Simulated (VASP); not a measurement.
Consider the following.

```xyz
2
Lattice="3.1673 0.0000 0.0000 -1.5837 2.7430 0.0000 0.0000 0.0000 5.0574" Properties=species:S:1:pos:R:3 pbc="T T T"
Zr     0.0000     1.8287     1.2643
Zr     1.5837     0.9143     3.7930
```

All values below come from PBE GGA, VASP's PBE PAW potentials (set 64) (plane waves; VASP). Run with 300 eV cut-off, 16×16×9 Γ-centred mesh, Fermi-Dirac smearing of 0.050 eV, potentials Zr_sv.

At this cut-off the stress carries a Pulay error, which pulls relaxed volumes low. Energy and stress use the plane-wave basis of the starting cell.

Task: The ions, cell shape and volume at an external pressure of 10.0 GPa are relaxed. What does this cell relax into?

Result: 
```xyz
2
Lattice="3.1144 0.0000 0.0000 -1.5572 2.6972 0.0000 0.0000 0.0000 5.0431" Properties=species:S:1:pos:R:3 pbc="T T T"
Zr     0.0000     1.7981     1.2608
Zr     1.5572     0.8991     3.7823
```
Space group P6_3/mmc (194), at a tolerance of 0.03 Å.

Task: How do energy and volume change from the first to the last step?

Result: The energy (σ→0) changes by +38.7 meV/atom and the volume by -3.6 %, in 6 ionic steps.

The structure comes from a computed database's Zr entry, with its cell scaled; how it stands against other phases isn't given here. The starting cell is already compressed, at about 5.9 GPa in this run, so the changes in energy and volume aren't those from zero pressure to 10 GPa. This run relaxes it under an external pressure of 10 GPa. Symmetry was kept, so distortions that lower it aren't found. The run is one of a series of settings (EDIFFG = -0.01, IBRION = 2, ISIF = 3, NSW = 50, PSTRESS = 100 against the base run), some of them coarse on purpose.
